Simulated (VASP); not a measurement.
Computed with r2SCAN meta-GGA, VASP's PBE PAW potentials (set 64) (plane waves; VASP).

The input files of a VASP run:

File KPOINTS:
```
Regular mesh
0
Gamma
10 10 10
```

INCAR:
```
SYSTEM = Sr
PREC = Accurate; ENCUT = 480; LREAL = .FALSE.
LASPH = .TRUE.
EDIFF = 1E-7; NELM = 100; ALGO = Normal
LMAXMIX = 4; LMIXTAU = .TRUE.
ISMEAR = 1; SIGMA = 0.1
METAGGA = R2SCAN
IBRION = 2; NSW = 40; ISIF = 3
EDIFFG = -0.01; PSTRESS = 50
LWAVE = .FALSE.; LCHARG = .FALSE.
```

**POSCAR**
```
Sr
1
    0.0000000000     2.7780103864     2.7780103864
    2.7780103864     0.0000000000     2.7780103864
    2.7780103864     2.7780103864     0.0000000000
Sr
1
Direct
  0.0000000000   0.0000000000   0.0000000000
```

POTCAR, in this order: Sr_sv (PBE.64 set). Program: vasp_std.

Problem. Predict the energy per atom (σ→0), volume per atom.

Solution. 
| Quantity | Value |
|---|---|
| energy per atom (σ→0) | -14.918 eV/atom |
| volume per atom | 42.74 Å³/atom |

OSZICAR:
```
...
DAV:   8    -0.149173087193E+02   -0.13952E-06   -0.43830E-07   904   0.637E-03    0.503E-03
DAV:   9    -0.149173035836E+02    0.51357E-05   -0.17014E-06   852   0.141E-02    0.543E-04
DAV:  10    -0.149173033542E+02    0.22931E-06   -0.20807E-07   945   0.379E-03    0.126E-03
DAV:  11    -0.149173035299E+02   -0.17564E-06   -0.42924E-08   435   0.203E-03    0.752E-04
DAV:  12    -0.149173037536E+02   -0.22372E-06   -0.16846E-08   432   0.136E-03    0.300E-04
DAV:  13    -0.149173038630E+02   -0.10937E-06   -0.31902E-09   432   0.690E-04    0.101E-04
DAV:  14    -0.149173039017E+02   -0.38760E-07   -0.11424E-09   432   0.401E-04
   2 F= -.13583587E+02 E0= -.13583975E+02  d E =-.241008E-04
```

The compound is Sr in the fcc structure. This run relaxes it under an external pressure of 5 GPa, starting from a cell already compressed to nearly that pressure. Real Sr is bcc there, so fcc is not the stable phase. F and E0 in the last line of OSZICAR include the PV term; the energy in the table doesn't. Symmetry was kept, so distortions that lower it aren't found.
